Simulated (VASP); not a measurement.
# CrN (Pm-3m) in VASP: relaxation of cell and atoms with PBE-based screened hybrid with 25 % exact exchange

Aim: the relaxation of cell and atoms of CrN with PBE-based screened hybrid with 25 % exact exchange.

Program: VASP 6.6.1. These are calculated values, not measurements. Logs are shortened: lines on timing, memory, paths and dates and some standing lists are left out, and cuts for length are marked.

## (1) The cell of the first run

It takes space group Pm-3m (No. 221, cubic). Conventional cell: a = 2.606 Å, b = 2.606 Å, c = 2.606 Å, α = 90.00°, β = 90.00°, γ = 90.00°. Cr (site symmetry m-3m) has 8 N at 2.26 Å and 6 Cr at 2.61 Å within 3.0 Å. Within 3.0 Å of N (site symmetry m-3m) lie 8 Cr at 2.26 Å and 6 N at 2.61 Å.

## (2) Relaxation of cell and atoms, PBE-based screened hybrid with 25 % exact exchange, collinear spin, ferromagnetic start

Input file POSCAR:

```
CrN
1.0
    2.6064777300      0.0000000000      0.0000000000
    0.0000000000      2.6064777300      0.0000000000
    0.0000000000      0.0000000000      2.6064777300
Cr N
1 1
Direct
    0.0000000000      0.0000000000      0.0000000000
    0.5000000000      0.5000000000      0.5000000000
```

Input file INCAR.step1:

```
ALGO     = Normal         # electronic algorithm
EDIFF    = 1E-5           # SCF threshold, eV
ENCUT    = 600            # plane-wave cutoff, eV
GGA      = PE             # functional
ISMEAR   = -1             # smearing method
ISPIN    = 2              # spin polarisation
LASPH    = T              # aspherical terms in the spheres
LCHARG   = F              # write CHGCAR
LMAXMIX  = 4              # l up to which the mixer works
LORBIT   = 11             # projections on sites
LREAL    = F              # projectors in reciprocal space
LWAVE    = T              # write WAVECAR
MAGMOM   = 3 0            # initial moments
NBANDS   = 20             # bands
NELM     = 150            # most SCF steps
PREC     = Accurate       # precision mode
SIGMA    = 0.05           # smearing width, eV
```

Input file INCAR.step2:

```
AEXX     = 0.25           # exact-exchange fraction
ALGO     = Normal         # electronic algorithm
EDIFF    = 1E-6           # SCF threshold, eV
EDIFFG   = -0.01          # ionic threshold
ENCUT    = 600            # plane-wave cutoff, eV
GGA      = PE             # functional
HFSCREEN = 0.3            # screening, 1/A
IBRION   = 2              # ionic algorithm
ISIF     = 3              # what is computed and relaxed
ISMEAR   = -1             # smearing method
ISPIN    = 2              # spin polarisation
ISTART   = 1            
LASPH    = T              # aspherical terms in the spheres
LCHARG   = F              # write CHGCAR
LHFCALC  = T              # exact exchange
LMAXMIX  = 4              # l up to which the mixer works
LORBIT   = 11             # projections on sites
LREAL    = F              # projectors in reciprocal space
LWAVE    = F              # write WAVECAR
MAGMOM   = 3 0            # initial moments
NELM     = 150            # most SCF steps
NSW      = 60             # ionic steps
PREC     = Accurate       # precision mode
PRECFOCK = Normal       
SIGMA    = 0.05           # smearing width, eV
```

Input file KPOINTS:

```
k-points
0
Gamma
  5 5 5
```

Potentials or basis: VASP PAW PBE potentials, release 64 (Cr_pv, N).

Launch:

```sh
cat potpaw_PBE.64/Cr_pv/POTCAR potpaw_PBE.64/N/POTCAR > POTCAR
cp INCAR.step1 INCAR
mpirun -np 1 vasp_std > vasp.out
cp INCAR.step2 INCAR
mpirun -np 1 vasp_std > vasp.out
```

OUTCAR:

```text
AEXX = 0.25
   EDIFF = 1E-6
   EDIFFG = -0.01
   ENCUT = 600
   GGA = PE
   HFSCREEN = 0.3
   IBRION = 2
   ISIF = 3
   ISMEAR = -1
   ISPIN = 2
   ISTART = 1
   LASPH = T
   LHFCALC = T
   LORBIT = 11
   LREAL = F
   NELM = 150
   NSW = 60
   PREC = Accurate
   PRECFOCK = Normal

 ion  position               nearest neighbor table
   1  0.000  0.000  0.000-   2 2.26   2 2.26   2 2.26   2 2.26   2 2.26   2 2.26   2 2.26   2 2.26

   2  0.500  0.500  0.500-   1 2.26   1 2.26   1 2.26   1 2.26   1 2.26   1 2.26   1 2.26   1 2.26

  LATTYP: Found a simple cubic cell.
 ALAT       =     2.6064777300

  Lattice vectors:

 A1 = (   2.6064777300,   0.0000000000,   0.0000000000)
 A2 = (   0.0000000000,   2.6064777300,   0.0000000000)
 A3 = (   0.0000000000,   0.0000000000,   2.6064777300)

Analysis of symmetry for initial positions (statically):
=====================================================================
 Subroutine PRICEL returns:
 Original cell was already a primitive cell.

 Routine SETGRP: Setting up the symmetry group for a
 simple cubic supercell.

 Subroutine GETGRP returns: Found 48 space group operations
 (whereof 48 operations were pure point group operations)
 out of a pool of 48 trial point group operations.

The static configuration has the point symmetry O_h .

Analysis of symmetry for dynamics (positions and initial velocities):
=====================================================================
 Subroutine PRICEL returns:
 Original cell was already a primitive cell.

 Routine SETGRP: Setting up the symmetry group for a
 simple cubic supercell.

 Subroutine GETGRP returns: Found 48 space group operations
 (whereof 48 operations were pure point group operations)
 out of a pool of 48 trial point group operations.

The dynamic configuration has the point symmetry O_h .

Analysis of structural, dynamic, and magnetic symmetry:
=====================================================================
 Subroutine PRICEL returns:
 Original cell was already a primitive cell.

 Routine SETGRP: Setting up the symmetry group for a
 simple cubic supercell.

 Subroutine GETGRP returns: Found 48 space group operations
 (whereof 48 operations were pure point group operations)
 out of a pool of 48 trial point group operations.

The overall configuration has the point symmetry O_h .

 Subroutine INISYM returns: Found 48 space group operations
 (whereof 48 operations are pure point group operations),
 and found     1 'primitive' translations

----------------------------------------------------------------------------------------

                                     Primitive cell

  volume of cell :      17.7077

  direct lattice vectors                    reciprocal lattice vectors
     2.606477730  0.000000000  0.000000000     0.383659522  0.000000000  0.000000000
     0.000000000  2.606477730  0.000000000     0.000000000  0.383659522  0.000000000
     0.000000000  0.000000000  2.606477730     0.000000000  0.000000000  0.383659522

  length of vectors
     2.606477730  2.606477730  2.606477730     0.383659522  0.383659522  0.383659522

  position of ions in fractional coordinates (direct lattice)
     0.000000000  0.000000000  0.000000000
     0.500000000  0.500000000  0.500000000

  ion indices of the primitive-cell ions
   primitive index   ion index
                 1           1
                 2           2

----------------------------------------------------------------------------------------

 KPOINTS: k-points

Automatic generation of k-mesh.
 Grid dimensions read from file:
 generate k-points for:    5    5    5

 Generating k-lattice:

  Cartesian coordinates                     Fractional coordinates (reciprocal lattice)
     0.076731904  0.000000000  0.000000000     0.200000000  0.000000000  0.000000000
     0.000000000  0.076731904  0.000000000     0.000000000  0.200000000  0.000000000
     0.000000000  0.000000000  0.076731904     0.000000000  0.000000000  0.200000000

  Length of vectors
     0.076731904  0.076731904  0.076731904

  Shift w.r.t. Gamma in fractional coordinates (k-lattice)
     0.000000000  0.000000000  0.000000000

 Subroutine IBZKPT returns following result:
 ===========================================

 Found     10 irreducible k-points:

 Following reciprocal coordinates:
            Coordinates               Weight
  0.000000  0.000000  0.000000      1.000000
  0.200000  0.000000  0.000000      6.000000
  0.400000  0.000000  0.000000      6.000000
  0.200000  0.200000  0.000000     12.000000
  0.400000  0.200000  0.000000     24.000000
  0.400000  0.400000  0.000000     12.000000
  0.200000  0.200000  0.200000      8.000000
  0.400000  0.200000  0.200000     24.000000
  0.400000  0.400000  0.200000     24.000000
  0.400000  0.400000  0.400000      8.000000
   k-points           NKPTS =     10   k-points in BZ     NKDIM =    125   number of bands    NBANDS=     14
   number of dos      NEDOS =    301   number of ions     NIONS =      2
   total plane-waves  NPLWV =  13824
   dimension x,y,z NGX =    24 NGY =   24 NGZ =   24
   dimension x,y,z NGXF=    48 NGYF=   48 NGZF=   48
   ions per type =               1   1
   NGX,Y,Z   is equivalent  to a cutoff of  15.31, 15.31, 15.31 a.u.
   NGXF,Y,Z  is equivalent  to a cutoff of  30.62, 30.62, 30.62 a.u.
 SYSTEM =  unknown system
   PREC   = accura    normal or accurate (medium, high low for compatibility)
   ISTART =      1    job   : 0-new  1-cont  2-samecut
   ICHARG =      0    charge: 1-file 2-atom 10-const
   ISPIN  =      2    spin polarized calculation?
   LNONCOLLINEAR =      F non collinear calculations
   LSORBIT =      F    spin-orbit coupling
   LASPH  =      T    aspherical Exc in radial PAW
   ENCUT  =  600.0 eV  44.10 Ry    6.64 a.u.   5.21  5.21  5.21*2*pi/ulx,y,z
   NELM   =    150;   NELMIN=  2; NELMDL=  0     # of ELM steps
   EDIFF  = 0.1E-05   stopping-criterion for ELM
   LREAL  =      F    real-space projection
   EDIFFG = -.1E-01   stopping-criterion for IOM
   NSW    =     60    number of steps for IOM
   IBRION =      2    ionic relax: 0-MD 1-quasi-New 2-CG
   NFREE  =      1    steps in history (QN), initial steepest desc. (CG)
   ISIF   =      3    stress and relaxation
   ISYM   =      3    0-nonsym 1-usesym 2-fastsym
   POTIM  = 0.5000    time-step for ionic-motion
   TEBEG  =    0.0;   TEEND  =   0.0 temperature during run
   PSTRESS=    0.0 pullay stress
   NELECT =      17.0000    total number of electrons
   NUPDOWN=      -1.0000    fix difference up-down
   EMIN   =  10.00;   EMAX   =-10.00  energy-range for DOS
   EFERMI =   0.00;   METHOD = LEGACY
   ISMEAR =    -1;   SIGMA  =   0.05  broadening in eV -4-tet -1-fermi 0-gaus
   EFERMI_NEDOS =   21; number of points for ismear=-14 and -15
   IALGO  =     38    algorithm
   IMIX   =      1    mixing-type and parameters
     AMIX     =   0.40;   BMIX     =  1.00
     AMIX_MAG =   1.60;   BMIX_MAG =  1.00
  volume/ion in A,a.u.               =       8.85        59.75
  Fermi-wavevector in a.u.,A,eV,Ry     =   1.614992  3.051893 35.486717  2.608200
  Thomas-Fermi vector in A             =   2.709812
   LORBIT       =     11    0 simple, 1 ext, 2 COOP (PROOUT), +10 PAW based schemes
   GGA     = PE    functional components
   LHFCALC =     T    Hartree Fock is set to
   PRECFOCK=normal    Normal, Fast or Accurate (Low or Medium for compatibility)
   ENCUT4O =  -1.0   cutoff for four orbital integrals eV
   NKREDX  =     1    reduce k-point grid by
   NKREDY  =     1    reduce k-point grid by
   NKREDZ  =     1    reduce k-point grid by
   AEXX    =    0.2500 exact exchange contribution
   HFSCREEN=    0.3000 screening length (either q_TF or 0.3 A-1)
   HFSCREENC=   0.3000 screening length for correlation (either q_TF or 0.3 A-1)
   ENCUTFOCK=  -1.0 apply spherical cutoff to Coloumb kernel
   IVDW    =     0    specifies the selected vdW correction
   LEPSILON=     F    determine dielectric tensor
   LRPA    =     F    only Hartree local field effects (RPA)
 conjugate gradient relaxation of ions
 spin polarized calculation
  energy-cutoff  :      600.00
  volume of cell :       17.71
 maximum number of plane-waves:       619
 NGX is ok and might be reduce to    24
  NGX = 16; NGY = 16; NGZ = 16

--------------------------------------- Ionic step        1  -------------------------------------------

 number of electron      17.0000005 magnetization       0.8944394

 Free energy of the ion-electron system (eV)
  ---------------------------------------------------
  ext. energy  EPLUGINS =         0.00000000
  ---------------------------------------------------
  free energy    TOTEN  =       -20.67367820 eV

  energy without entropy =      -20.65999971  energy(sigma->0) =      -20.66683896

 E-fermi :   9.8305     XC(G=0): -11.1943

 val. band max:        9.6441751789   @ k =   0.2000   0.2000   0.2000
 cond. band min:       9.8332869986   @ k =   0.0000   0.0000   0.0000
 fundamental gap:      0.1891118197
 Fermi energy:         9.8305286900

 spin component 1

 k-point     1 :       0.0000    0.0000    0.0000
  band No.  band energies     occupation
      1     -37.5520      1.00000
      2     -37.5520      1.00000
      3     -37.5520      1.00000
      4      -8.7414      1.00000
      5       6.1705      1.00000
      6       6.1705      1.00000
      7       9.3981      0.99982
      8       9.3981      0.99982
      9       9.3981      0.99982
     10       9.8333      0.48621
     11       9.8333      0.48618
     12       9.8333      0.48611
     13      16.5731      0.00000
     14      18.6685      0.00000
[... 537 lines left out ...]
  energy  without entropy=      -20.9915923180  energy(sigma->0) =      -20.99553983

--------------------------------------- Ionic step        7  -------------------------------------------

 number of electron      17.0000004 magnetization       0.8876475

 Free energy of the ion-electron system (eV)
  ---------------------------------------------------
  ext. energy  EPLUGINS =         0.00000000
  ---------------------------------------------------
  free energy    TOTEN  =       -20.99959521 eV

  energy without entropy =      -20.99163084  energy(sigma->0) =      -20.99561303

 E-fermi :  12.3178     XC(G=0): -11.8791

 val. band max:       12.2972665951   @ k =   0.4000   0.4000   0.2000
 cond. band min:      12.4677855409   @ k =   0.2000   0.2000   0.0000
 fundamental gap:      0.1705189458
 Fermi energy:        12.3178318559

 spin component 1

 k-point     1 :       0.0000    0.0000    0.0000
  band No.  band energies     occupation
      1     -35.2244      1.00000
      2     -35.2244      1.00000
      3     -35.2244      1.00000
      4      -8.0156      1.00000
      5       7.5992      1.00000
      6       7.5992      1.00000
      7      11.2471      1.00000
      8      11.2471      1.00000
      9      11.2471      1.00000
     10      12.5475      0.01003
     11      12.5475      0.01003
     12      12.5475      0.01002
     13      20.6172      0.00000
     14      21.4717      0.00000
[... 353 lines left out ...]
  FREE ENERGIE OF THE ION-ELECTRON SYSTEM (eV)
  ---------------------------------------------------
  free  energy   TOTEN  =       -20.9995952127 eV

  energy  without entropy=      -20.9916308432  energy(sigma->0) =      -20.99561303

 reached required accuracy - stopping structural energy minimisation

 total charge

# of ion       s       p       d       tot
------------------------------------------
    1        0.350   6.394   4.355  11.100
    2        1.261   2.414   0.000   3.676
--------------------------------------------------
tot          1.612   8.809   4.355  14.776

 magnetization (x)

# of ion       s       p       d       tot
------------------------------------------
    1        0.016   0.027   1.225   1.267
    2       -0.019  -0.327   0.000  -0.345
--------------------------------------------------
tot         -0.003  -0.300   1.225   0.922
```

Run time: 49 min. Hardware: 1 thread of AMD EPYC 9R45 (Zen 5), shared host; peak memory 0.24 GiB.

What came out:

```yaml
Free_energy: -20.9996 eV
Relaxed_volume: 7.64 Å³/atom
Relaxed_cell: a = 2.481 Å, b = 2.481 Å, c = 2.481 Å, α = 90.00°, β = 90.00°, γ = 90.00°
Space_group_after_relaxing_to_0.1_Å: Pm-3m (No. 221)
Energy_gained_by_relaxing: 163.0 meV/atom
Ionic_steps: 7
Pressure_after_relaxing: 0.1 GPa
Net_moment: 0.89 μB per cell
Site_moments: Cr +1.27; N -0.34 μB
Valence_electrons_inside_the_program's_atomic_spheres: Cr 11.10; N 3.68
```

The path:
```csv
step,energy change (eV),largest force (eV/Å),pressure (GPa),volume (Å³)
1,0.0000,0.0000,-36.70,17.71
2,0.1686,0.0000,79.76,13.00
3,-0.3255,0.0000,-1.78,15.35
4,-0.3259,0.0000,-0.34,15.29
5,-0.3258,0.0000,0.75,15.24
6,-0.3258,0.0000,-0.87,15.31
7,-0.3259,0.0000,0.12,15.27
```

Final structure:
```yaml
crystal:
  lattice:
    - [2.48104, 0.00000, 0.00000]
    - [0.00000, 2.48104, 0.00000]
    - [0.00000, 0.00000, 2.48104]
  atoms:
    - { symbol: Cr, position: [0.00000, 0.00000, 0.00000] }
    - { symbol: N, position: [0.50000, 0.50000, 0.50000] }
```

Caveat: the k points lie up to 0.51 Å⁻¹ apart in the final cell; the PAW data sets were made with another functional, which shifts forces and pressure a little; a cell with one magnetic atom can't hold antiferromagnetic order, which such compounds often take.
